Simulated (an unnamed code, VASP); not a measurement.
# WS2: VASP beside the unnamed code, part 2 of 3

Wanted: the spread between two codes on one cell, functional and k mesh. The cell is taken from a series of runs on this material, whose earlier steps may have relaxed, scaled, displaced or heated it; both programs get it as it stands.

VASP 6.6.1 and the unnamed code.

So far: The structure; the unnamed code: zone-centre phonons, PBEsol, pair 1.

## 3. VASP: zone-centre phonons, PBEsol, pair 1

Level of this step: PBEsol, no spin polarisation; plane waves and PAW (W, S) (VASP).

The same cell, functional and mesh now go to VASP, with its own data sets.

Lines of VASP's logs that name or quote its potential files are left out.

Input file INCAR:

```
SYSTEM = WS2
PREC = Accurate
ENCUT = 600
EDIFF = 1E-08
NELM = 120
ISMEAR = 0
SIGMA = 0.01
LREAL = .FALSE.
ALGO = Normal
GGA = PS
NBANDS = 15
LASPH = .TRUE.
LORBIT = 11
LWAVE = .FALSE.
LCHARG = .FALSE.
ISIF = 2
IBRION = 8
GGA_COMPAT = .FALSE.
EFERMI = MIDGAP
NELMDL = -8
KPAR = 2
```

Input file POSCAR:

```
WS2
1.0
    3.1458467052      0.0000000000      0.0000000000
   -1.5729233526      2.6698954998      0.0000000000
    0.0000000000      0.0000000000     30.0000000000
W S
1 2
Direct
    0.3324625348      0.6649250696      0.3333333333
    0.6671020660      0.3342041319      0.3859486618
    0.6671020660      0.3342041319      0.2807180048
```

Input file KPOINTS:

```
Automatic mesh
0
Gamma
12 12 1
0 0 0
```

PAW data sets: W and S (PBE family, release 64).

Command:

```
mpirun -np 2 vasp_std
```

Numbers of over 12 decimals in the logs are rounded to 6 here.

The program printed:

```text
[banner, memory and clock lines left out]
running    2 mpi-ranks, on    1 nodes
 distrk:  each k-point on    1 cores,    2 groups
 distr:  one band on    1 cores,    1 groups

 POSCAR found type information on POSCAR W S
 POSCAR found :  2 types and       3 ions
|                                                                             |
|               ----> ADVICE to this user running VASP <----                  |
|                                                                             |
|     You enforced a specific xc type in the INCAR file but a different       |
|     [... a line on the potential file left out ...]
|     I HOPE YOU KNOW WHAT YOU ARE DOING!                                     |
|                                                                             |

 LDA part: xc-table for (Slater+PW92), standard interpolation
 POSCAR, INCAR and KPOINTS ok, starting setup
 FFT: planning ... GRIDC
 FFT: planning ... GRID_SOFT
 FFT: planning ... GRID
 WAVECAR not read
 entering main loop
       N       E                     dE             d eps       ncg     rms          rms(c)
DAV:   1     0.147158393196E+03    0.14716E+03   -0.62468E+03  1298   0.952E+02
DAV:   2    -0.780508243966E+01   -0.15496E+03   -0.14371E+03  2275   0.168E+02
DAV:   3    -0.262140266335E+02   -0.18409E+02   -0.18262E+02  1787   0.742E+01
DAV:   4    -0.265993434636E+02   -0.38532E+00   -0.38344E+00  1736   0.133E+01
DAV:   5    -0.266084265009E+02   -0.90830E-02   -0.90796E-02  1790   0.195E+00
DAV:   6    -0.266088075105E+02   -0.38101E-03   -0.38100E-03  1824   0.405E-01
DAV:   7    -0.266088237235E+02   -0.16213E-04   -0.16212E-04  1871   0.764E-02
DAV:   8    -0.266088244946E+02   -0.77107E-06   -0.77097E-06  1842   0.164E-02    0.298E+01
DAV:   9    -0.255222887311E+02    0.10865E+01   -0.27408E+00  1935   0.120E+01    0.131E+01
DAV:  10    -0.253699294981E+02    0.15236E+00   -0.10729E+00  1675   0.803E+00    0.587E+00
DAV:  11    -0.252977826330E+02    0.72147E-01   -0.15994E-01  1605   0.356E+00    0.101E+00
DAV:  12    -0.252965104889E+02    0.12721E-02   -0.30630E-02  1836   0.120E+00    0.567E-01
DAV:  13    -0.252942994606E+02    0.22110E-02   -0.90110E-03  1752   0.684E-01    0.179E-01
DAV:  14    -0.252942707698E+02    0.28691E-04   -0.69914E-04  1738   0.215E-01    0.440E-02
[...]
DAV:  23    -0.252946606457E+02   -0.85273E-05   -0.26321E-07  1605   0.129E-03    0.598E-04
DAV:  24    -0.252946639220E+02   -0.32763E-05   -0.75815E-08  1697   0.709E-04    0.156E-04
DAV:  25    -0.252946660177E+02   -0.20957E-05   -0.48360E-08  1526   0.516E-04    0.160E-04
DAV:  26    -0.252946667909E+02   -0.77321E-06   -0.85899E-09  1532   0.259E-04    0.144E-04
DAV:  27    -0.252946669774E+02   -0.18650E-06   -0.11101E-10  1408   0.107E-04    0.439E-05
DAV:  28    -0.252946670283E+02   -0.50897E-07    0.59233E-10  1331   0.445E-05    0.168E-05
DAV:  29    -0.252946670537E+02   -0.25400E-07    0.63275E-10  1184   0.333E-05    0.158E-05
DAV:  30    -0.252946670573E+02   -0.36325E-08    0.76227E-10  1380   0.144E-05
   1 F= -.25294667E+02 E0= -.25294667E+02  d E =0.000000E+00
 Linear response reoptimize wavefunctions to high precision
DAV:   1    -0.252946670591E+02   -0.18140E-08    0.77253E-10  1149   0.765E-06
DAV:   2    -0.252946670592E+02   -0.29104E-10    0.77534E-10  1373   0.343E-06
 Linear response DOF=           6
 Linear response progress:
  Degree of freedom:   1/  6
       N       E                     dE             d eps       ncg     rms          rms(c)
RMM:   1    -0.113439065573E+00   -0.11344E+00   -0.10321E-01  4237   0.180E+00
RMM:   2    -0.108505539161E+00    0.49335E-02   -0.35011E-03  3505   0.376E-01    0.190E-01
RMM:   3    -0.107897170092E+00    0.60837E-03   -0.35379E-04  3496   0.104E-01    0.113E-01
RMM:   4    -0.107689563075E+00    0.20761E-03   -0.41651E-04  3471   0.121E-01    0.151E-02
RMM:   5    -0.107725423737E+00   -0.35861E-04   -0.66699E-06  3871   0.173E-02    0.358E-03
RMM:   6    -0.107732812507E+00   -0.73888E-05   -0.32181E-07  3849   0.312E-03    0.615E-04
RMM:   7    -0.107730974622E+00    0.18379E-05   -0.28604E-07  4006   0.805E-04    0.226E-04
RMM:   9    -0.107729707214E+00    0.29288E-06    0.16883E-08  4130   0.134E-04    0.305E-05
RMM:  10    -0.107729747104E+00   -0.39890E-07    0.22003E-08  4044   0.922E-05    0.397E-06
RMM:  11    -0.107729760915E+00   -0.13811E-07   -0.14146E-08  4299   0.646E-05    0.214E-06
RMM:  12    -0.107729767745E+00   -0.68303E-08   -0.17175E-08  4017   0.598E-05    0.568E-07
 first order change of Fermi-energy   0.30611E-03
 force on displaced ion       1 direction 1 : -22.521  -0.011   0.000
 Linear response progress:
  Degree of freedom:   2/  6
       N       E                     dE             d eps       ncg     rms          rms(c)
RMM:   1    -0.114000810639E+00   -0.11400E+00   -0.10620E-01  2440   0.181E+00
RMM:   2    -0.108937276218E+00    0.50635E-02   -0.35255E-03  2043   0.375E-01    0.192E-01
RMM:   3    -0.108285739011E+00    0.65154E-03   -0.39306E-04  2019   0.107E-01    0.114E-01
RMM:   4    -0.108056486118E+00    0.22925E-03   -0.46321E-04  2016   0.125E-01    0.159E-02
RMM:   5    -0.108090883634E+00   -0.34398E-04   -0.71020E-06  2283   0.178E-02    0.483E-03
RMM:   6    -0.108097963083E+00   -0.70794E-05   -0.15544E-07  2254   0.372E-03    0.114E-03
[...]
first order change of Fermi-energy   0.33917E+00
 force on displaced ion       1 direction 2 :  -0.000 -23.139  -0.000
 Linear response progress:
  Degree of freedom:   3/  6
       N       E                     dE             d eps       ncg     rms          rms(c)
RMM:   1    -0.175108314827E+00   -0.17511E+00   -0.18385E-01  2917   0.204E+00
RMM:   2    -0.154083865456E+00    0.21024E-01   -0.65306E-03  2070   0.579E-01    0.206E-01
RMM:   3    -0.153372262643E+00    0.71160E-03   -0.59158E-04  2184   0.146E-01    0.122E-01
RMM:   4    -0.153238046832E+00    0.13422E-03   -0.45301E-04  2105   0.119E-01    0.411E-02
RMM:   5    -0.153328934518E+00   -0.90888E-04   -0.33690E-05  2250   0.329E-02    0.183E-02
RMM:   6    -0.153383404162E+00   -0.54470E-04   -0.73092E-06  2174   0.158E-02    0.527E-03
RMM:   7    -0.153367906701E+00    0.15497E-04   -0.65689E-08  2234   0.399E-03    0.180E-03
RMM:   8    -0.153369360441E+00   -0.14537E-05   -0.15176E-07  2231   0.108E-03    0.295E-04
RMM:   9    -0.153368770066E+00    0.59038E-06   -0.50414E-08  2367   0.386E-04    0.111E-04
RMM:  10    -0.153368610245E+00    0.15982E-06   -0.86552E-09  2300   0.338E-04    0.617E-05
RMM:  11    -0.153368572941E+00    0.37304E-07    0.14190E-08  2384   0.209E-04    0.522E-05
RMM:  12    -0.153368648650E+00   -0.75709E-07    0.13782E-08  2447   0.195E-04    0.259E-05
RMM:  13    -0.153368692211E+00   -0.43561E-07    0.12113E-07  2418   0.136E-04    0.181E-05
RMM:  14    -0.153368688017E+00    0.41939E-08    0.60447E-08  2557   0.123E-04    0.962E-06
 first order change of Fermi-energy   0.29966E-05
 force on displaced ion       1 direction 3 :   0.000   0.000 -34.577
 Linear response progress:
  Degree of freedom:   4/  6
       N       E                     dE             d eps       ncg     rms          rms(c)
RMM:   1    -0.927551972562E-01   -0.92755E-01    0.45467E-03  5305   0.208E+00
RMM:   2    -0.914979583820E-01    0.12572E-02   -0.22295E-03  3607   0.381E-01    0.129E-01
RMM:   3    -0.917000537840E-01   -0.20210E-03   -0.11631E-04  3686   0.685E-02    0.750E-02
RMM:   4    -0.919835899566E-01   -0.28354E-03   -0.75492E-05  3817   0.464E-02    0.137E-02
RMM:   5    -0.919253305631E-01    0.58259E-04   -0.37108E-06  3988   0.111E-02    0.510E-03
RMM:   6    -0.919029459916E-01    0.22385E-04   -0.40101E-07  4002   0.336E-03    0.238E-03
RMM:   7    -0.919123792432E-01   -0.94333E-05   -0.13307E-07  3939   0.139E-03    0.566E-04
RMM:   8    -0.919113709388E-01    0.10083E-05   -0.20919E-07  4130   0.388E-04    0.150E-04
RMM:   9    -0.919109089657E-01    0.46197E-06   -0.12836E-07  4161   0.173E-04    0.855E-05
RMM:  10    -0.919107905607E-01    0.11841E-06    0.76854E-08  4253   0.125E-04    0.143E-05
RMM:  11    -0.919108147622E-01   -0.24202E-07    0.66867E-08  4423   0.108E-04    0.344E-06
RMM:  12    -0.919108196605E-01   -0.48983E-08    0.17444E-07  4269   0.104E-04    0.811E-07
RMM:  13    -0.919108110439E-01    0.86166E-08    0.11614E-07  4036   0.102E-04    0.652E-07
RMM:  14    -0.919108095094E-01    0.15345E-08    0.11189E-07  3449   0.101E-04    0.333E-07
RMM:  15    -0.919108083462E-01    0.11632E-08    0.10729E-07  3501   0.101E-04    0.997E-08
 first order change of Fermi-energy  -0.22966E-03
 force on displaced ion       2 direction 1 : -10.865  -0.001  -0.001
 Linear response progress:
  Degree of freedom:   5/  6
       N       E                     dE             d eps       ncg     rms          rms(c)
RMM:   1    -0.922305748787E-01   -0.92231E-01    0.12950E-04  3047   0.207E+00
RMM:   2    -0.907144743412E-01    0.15161E-02   -0.22624E-03  2101   0.380E-01    0.128E-01
RMM:   3    -0.909095919213E-01   -0.19512E-03   -0.11180E-04  2116   0.677E-02    0.745E-02
RMM:   4    -0.911876295730E-01   -0.27804E-03   -0.70296E-05  2224   0.454E-02    0.134E-02
RMM:   5    -0.911378915864E-01    0.49738E-04   -0.28485E-06  2325   0.107E-02    0.598E-03
RMM:   6    -0.911095661063E-01    0.28325E-04   -0.75058E-07  2285   0.426E-03    0.230E-03
RMM:   7    -0.911100923839E-01   -0.52628E-06   -0.35996E-09  2370   0.854E-04    0.153E-03
RMM:   8    -0.911184721071E-01   -0.83797E-05   -0.55861E-08  2193   0.112E-03    0.356E-04
RMM:   9    -0.911179011492E-01    0.57096E-06   -0.21762E-09  2399   0.305E-04    0.162E-04
RMM:  10    -0.911174791499E-01    0.42200E-06   -0.93180E-09  2425   0.132E-04    0.665E-05
RMM:  11    -0.911173958290E-01    0.83321E-07    0.53809E-08  2439   0.113E-04    0.129E-05
RMM:  12    -0.911173938618E-01    0.19672E-08   -0.41907E-08  2590   0.944E-05    0.702E-06
 first order change of Fermi-energy  -0.16985E+00
 force on displaced ion       2 direction 2 :   0.000 -11.131  -0.341
 Linear response progress:
  Degree of freedom:   6/  6
       N       E                     dE             d eps       ncg     rms          rms(c)
RMM:   1    -0.164000755066E+00   -0.16400E+00    0.17098E-02  3056   0.218E+00
RMM:   2    -0.160281239683E+00    0.37195E-02   -0.33269E-03  2112   0.438E-01    0.376E-01
RMM:   3    -0.160186333389E+00    0.94906E-04   -0.43670E-04  2198   0.131E-01    0.272E-01
RMM:   4    -0.160358419631E+00   -0.17209E-03   -0.31317E-04  2187   0.841E-02    0.491E-02
RMM:   5    -0.160328007827E+00    0.30412E-04   -0.10684E-04  2153   0.529E-02    0.185E-02
RMM:   6    -0.160322007285E+00    0.60005E-05   -0.39714E-06  2240   0.130E-02    0.483E-03
RMM:   7    -0.160321559363E+00    0.44792E-06   -0.25726E-07  2316   0.296E-03    0.279E-03
RMM:   8    -0.160325817475E+00   -0.42581E-05   -0.14665E-08  2331   0.891E-04    0.137E-03
RMM:   9    -0.160332437118E+00   -0.66196E-05   -0.61570E-08  2233   0.910E-04    0.355E-04
RMM:  10    -0.160334270094E+00   -0.18330E-05   -0.23469E-08  2348   0.406E-04    0.332E-04
RMM:  11    -0.160337238026E+00   -0.29679E-05   -0.50357E-08  2434   0.576E-04    0.153E-04
RMM:  12    -0.160339792623E+00   -0.25546E-05   -0.37842E-07  2502   0.453E-04    0.770E-05
RMM:  13    -0.160340255915E+00   -0.46329E-06   -0.19135E-07  2552   0.237E-04    0.628E-05
RMM:  14    -0.160340318989E+00   -0.63074E-07   -0.46810E-07  2536   0.234E-04    0.204E-05
RMM:  15    -0.160340468517E+00   -0.14953E-06   -0.32148E-08  2613   0.159E-04    0.143E-05
RMM:  16    -0.160340504833E+00   -0.36316E-07    0.40791E-08  2613   0.133E-04    0.463E-06
RMM:  17    -0.160340504766E+00    0.66821E-10   -0.81710E-08  2562   0.104E-04    0.692E-06
 first order change of Fermi-energy  -0.31843E+00
 force on displaced ion       2 direction 3 :   0.000  -0.342 -19.163
 Linear response finished
```

Parts of OUTCAR (step 3):

```text
ion  position               nearest neighbor table
   1  0.332  0.665  0.333-   3 2.38   2 2.38   3 2.40   2 2.40   3 2.40   2 2.40
   2  0.667  0.334  0.386-   1 2.38   1 2.40   1 2.40
   3  0.667  0.334  0.281-   1 2.38   1 2.40   1 2.40

  LATTYP: Found a base centered orthorhombic cell.
 ALAT       =     3.1458467052
 B/A-ratio  =     1.6974097914
 C/A-ratio  =     9.5363833051

 Subroutine GETGRP returns: Found  4 space group operations
 (whereof  2 operations were pure point group operations)

The static configuration has the point symmetry C_1h.
 The point group associated with its full space group is C_2v.

 Found     43 irreducible k-points:

   k-points           NKPTS =     43   k-points in BZ     NKDIM =     43   number of bands    NBANDS=     15

   dimension x,y,z NGX =    28 NGY =   28 NGZ =  240
   dimension x,y,z NGXF=    56 NGYF=   56 NGZF=  480

   ENCUT  =  600.0 eV  44.10 Ry    6.64 a.u.   6.28  6.19 59.92*2*pi/ulx,y,z

   NELECT =      18.0000    total number of electrons

 k-points in reciprocal lattice and weights: Automatic mesh
   0.00000000  0.00000000  0.00000000       0.007
   0.08333333  0.00000000  0.00000000       0.028
   0.16666667  0.00000000  0.00000000       0.028
   0.25000000  0.00000000  0.00000000       0.028
   0.33333333 -0.00000000  0.00000000       0.028
   0.41666667  0.00000000  0.00000000       0.028
   0.50000000  0.00000000  0.00000000       0.014
   0.00000000  0.08333333  0.00000000       0.014
   0.08333333  0.08333333  0.00000000       0.028
[...]
0.16666667  0.41666667  0.00000000       0.014
   0.00000000  0.50000000  0.00000000       0.007

 average (electrostatic) potential at core
       1 -48.5052       2 -94.7143       3 -94.7143

  Total        0.2187613      1.6019771     -0.0574985      0.0000000      0.0000000      0.0000000
  in kB        1.3910029     10.1862379     -0.3656067      0.0000000      0.0000000      0.0000000
  external PRESSURE =       3.7372114 kB  Pullay stress =       0.0000000 kB

  energy-cutoff  :      600.00
  volume of cell :      251.97
      direct lattice vectors                 reciprocal lattice vectors
     3.145846705  0.000000000  0.000000000     0.317879444  0.187273247  0.000000000
    -1.572923353  2.669895500  0.000000000     0.000000000  0.374546494  0.000000000
     0.000000000  0.000000000 30.000000000     0.000000000  0.000000000  0.033333333

 POSITION                                       TOTAL-FORCE (eV/Angst)
 -----------------------------------------------------------------------------------
      0.00000      1.77528     10.00000         0.000000     -0.002487     -0.000000
      1.57292      0.89229     11.57846        -0.000000      0.001243     -0.015688
      1.57292      0.89229      8.42154        -0.000000      0.001243      0.015688
 -----------------------------------------------------------------------------------
    total drift:                               -0.000000     -0.000239      0.000000

 Eigenvectors and eigenvalues of the dynamical matrix
 ----------------------------------------------------

   1 f  =   13.336452 THz    83.795400 2PiTHz  444.856159 cm-1    55.155109 meV
             X         Y         Z           dx          dy          dz
      0.000000  1.775280 10.000000    -0.000000   -0.000000   -0.508222
      1.572923  0.892290 11.578460     0.000000    0.024397    0.608490
      1.572923  0.892290  8.421540     0.000000   -0.024397    0.608490

   2 f  =   12.669123 THz    79.602445 2PiTHz  422.596440 cm-1    52.395257 meV
             X         Y         Z           dx          dy          dz
      0.000000  1.775280 10.000000    -0.000000   -0.032916   -0.000000
      1.572923  0.892290 11.578460     0.000000    0.039569    0.705615
      1.572923  0.892290  8.421540     0.000000    0.039569   -0.705615

   3 f  =   10.897468 THz    68.470812 2PiTHz  363.500409 cm-1    45.068287 meV
             X         Y         Z           dx          dy          dz
      0.000000  1.775280 10.000000     0.000000   -0.507502    0.000000
      1.572923  0.892290 11.578460    -0.000000    0.607547   -0.045907
      1.572923  0.892290  8.421540    -0.000000    0.607547    0.045907

   4 f  =   10.759198 THz    67.602038 2PiTHz  358.888230 cm-1    44.496449 meV
             X         Y         Z           dx          dy          dz
      0.000000  1.775280 10.000000     0.508544    0.000000   -0.000000
      1.572923  0.892290 11.578460    -0.608845   -0.000000    0.000000
      1.572923  0.892290  8.421540    -0.608845   -0.000000   -0.000000

   5 f  =    9.022066 THz    56.687313 2PiTHz  300.943733 cm-1    37.312251 meV
             X         Y         Z           dx          dy          dz
      0.000000  1.775280 10.000000     0.000000    0.000000   -0.017632
      1.572923  0.892290 11.578460     0.000000   -0.706686    0.020971
      1.572923  0.892290  8.421540     0.000000    0.706686    0.020971

   6 f  =    8.932895 THz    56.127033 2PiTHz  297.969297 cm-1    36.943468 meV
             X         Y         Z           dx          dy          dz
      0.000000  1.775280 10.000000    -0.000000    0.000000    0.000000
      1.572923  0.892290 11.578460    -0.707107    0.000000   -0.000000
      1.572923  0.892290  8.421540     0.707107    0.000000    0.000000

   7 f/i=    0.000012 THz     0.000075 2PiTHz    0.000397 cm-1     0.000049 meV
             X         Y         Z           dx          dy          dz
      0.000000  1.775280 10.000000     0.861036   -0.000000    0.000000
      1.572923  0.892290 11.578460     0.359595   -0.000000    0.000000
      1.572923  0.892290  8.421540     0.359595   -0.000000    0.000000

   8 f/i=    0.000944 THz     0.005932 2PiTHz    0.031489 cm-1     0.003904 meV
             X         Y         Z           dx          dy          dz
      0.000000  1.775280 10.000000     0.000000   -0.000000   -0.861045
      1.572923  0.892290 11.578460     0.000000    0.000071   -0.359584
      1.572923  0.892290  8.421540     0.000000   -0.000071   -0.359584

   9 f/i=    0.001521 THz     0.009560 2PiTHz    0.050750 cm-1     0.006292 meV
             X         Y         Z           dx          dy          dz
      0.000000  1.775280 10.000000    -0.000000   -0.861022    0.000000
      1.572923  0.892290 11.578460    -0.000000   -0.359612    0.000083
      1.572923  0.892290  8.421540    -0.000000   -0.359612   -0.000083

 ELASTIC MODULI CONTR FROM IONIC RELAXATION (kBar)
 Direction    XX          YY          ZZ          XY          YZ          ZX
 --------------------------------------------------------------------------------
 XX        -114.2285    -79.7112   -256.7047     -0.0000      0.0000      0.0000
 YY         -79.7112   -110.4444   -249.1916      0.0000      0.0000      0.0000
 ZZ        -256.7047   -249.1916   -666.4199      0.0000      0.0000      0.0000
 XY          -0.0000      0.0000      0.0000     -7.3057     -0.0000     -0.0000
 YZ           0.0000      0.0000      0.0000     -0.0000   -348.8499      0.0000
 ZX           0.0000      0.0000      0.0000     -0.0000      0.0000   -305.4013
 --------------------------------------------------------------------------------
```

## 4. Differences

Known differences besides the potentials themselves: fixed occupations in the unnamed code, narrow Gaussian smearing in VASP; the unnamed code cuts the interaction across the vacuum, VASP repeats the sheet without a dipole correction; the data sets hold 26 valence electrons in the unnamed code (on its PAW soft_1 files) and 18 in VASP; the cutoff is 420 eV in the unnamed code and 600 eV in VASP; the unnamed code makes its cores anew for this functional, VASP keeps those of its PBE data sets. Total energies have different zeros and are not compared.

The two programs side by side:

```
             quantity  unnamed  VASP  difference
optical mode 1 (cm⁻¹)   295.9  298.0     -0.70 %
optical mode 2 (cm⁻¹)   298.8  300.9     -0.70 %
optical mode 3 (cm⁻¹)   356.6  358.9     -0.64 %
optical mode 4 (cm⁻¹)   361.2  363.5     -0.64 %
optical mode 5 (cm⁻¹)   418.0  422.6     -1.09 %
optical mode 6 (cm⁻¹)   442.5  444.9     -0.54 %
```

Modes are paired by rising frequency, not by their patterns, so a pair may set unlike modes beside each other; they are those without the splitting of longitudinal modes. Where the cell holds vacuum, a pressure given here is an average over it and none of the material.

(Part 2 of 3 ends here.)

[Lines on the potential files, build, host, timing and source positions are cut from VASP's logs without a mark.]

[Logs are printed without paths, hosts, clocks, repeated set-up lines and the standing remarks that a program may print on its own settings, such as how far it seeks lower states.]

[Hosts, paths, dates, database ids (printed as entryN), source tags and the programs' standing remarks are cut or masked in the printed files.]

[VASP runs that did not converge can be left out without a line of their own.]
